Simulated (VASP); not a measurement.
Data:

```xyz
2
Lattice="1.4517 -2.5921 0.0000 1.4517 2.5921 0.0000 0.0000 0.0000 5.6755" Properties=species:S:1:pos:R:3 pbc="T T T"
Cd     1.4517     0.8640     1.4189
Cd     1.4517    -0.8640     4.2566
```

Level of theory: PBE GGA, VASP's PBE PAW potentials (set 64) (plane waves; VASP). Run with 480 eV cut-off, 14×14×6 Γ-centred mesh, first-order Methfessel-Paxton smearing of 0.10 eV, potentials Cd.

What does the run give for the energy per atom (σ→0), pressure, band gap (on the k-mesh) with the smallest direct gap where there is one?

The band gap (on the k-mesh) comes out as none (metal, semimetal or under 0.01 eV) and the energy per atom (σ→0) comes out as -716 meV/atom. The pressure comes out as 4.45 GPa.

The compound is Cd in the hcp structure. This cell was strained or had an atom moved on purpose.
